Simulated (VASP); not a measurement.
Computed with LDA (Ceperley-Alder, Perdew-Zunger) with spin-orbit coupling, VASP's LDA PAW potentials (set 64) (plane waves; VASP).

The input files of a VASP run:

**KPOINTS**
```
K-points
0
G
 7 7 7
```

File POSCAR:
```
TlCl
1
    3.6952463782     0.0000000000     0.0000000000
    0.0000000000     3.6952463782     0.0000000000
    0.0000000000     0.0000000000     3.6952463782
Tl Cl
1 1
Direct
  0.0000000000   0.0000000000   0.0000000000
  0.5000000000   0.5000000000   0.5000000000
```

### KPOINTS_OPT
```
k-points along high-symmetry lines
8
Line-mode
Reciprocal
  0.000000   0.000000   0.000000 ! GAMMA
  0.000000   0.500000   0.000000 ! X

  0.000000   0.500000   0.000000 ! X
  0.500000   0.500000   0.000000 ! M

  0.500000   0.500000   0.000000 ! M
  0.000000   0.000000   0.000000 ! GAMMA

  0.000000   0.000000   0.000000 ! GAMMA
  0.500000   0.500000   0.500000 ! R

  0.500000   0.500000   0.500000 ! R
  0.000000   0.500000   0.000000 ! X

  0.500000   0.500000   0.500000 ! R
  0.500000   0.500000   0.000000 ! M
```

**INCAR**
```
! general
SYSTEM     = TlCl
PREC       = Accurate
ENCUT      = 400
LREAL      = .FALSE.
LASPH      = .TRUE.

! electronic loop
EDIFF      = 1E-6
NELM       = 100
ALGO       = Normal
LMAXMIX    = 4

! smearing
ISMEAR     = 0
SIGMA      = 0.05

! functional
GGA_COMPAT = .FALSE.

! spin
MAGMOM     = 0 0 0 0 0 0
LSORBIT    = .TRUE.

! output
LWAVE      = .FALSE.
LCHARG     = .FALSE.
```

POTCAR, in this order: Tl_d Cl (LDA.64 set). Program: vasp_ncl.

Task: What does the run give for the energy per atom (σ→0), band gap (over mesh and band path)?

Result: 
energy per atom (σ→0): -3.600 eV/atom
band gap (over mesh and band path): 0.98 eV

OSZICAR:
```
...
DAV:   9    -0.719946817599E+01    0.11354E-02   -0.29442E-03  1164   0.430E-01    0.105E-01
DAV:  10    -0.719937162148E+01    0.96555E-04   -0.35192E-04  1244   0.140E-01    0.477E-02
DAV:  11    -0.719938375889E+01   -0.12137E-04   -0.49273E-05  1200   0.410E-02    0.194E-02
DAV:  12    -0.719938303221E+01    0.72668E-06   -0.25473E-06  1120   0.116E-02
   1 F= -.71993830E+01 E0= -.71993830E+01  d E =-.445958E-12  mag=    -0.0000    -0.0000     0.0000
       N       E                     dE             ncg
       N       E                     dE             ncg
       N       E                     dE             ncg
```

The structure comes from a computed database's TlCl entry (Pm-3m); how it stands against other phases isn't given here. It was relaxed first, which changed the volume by -11 %.
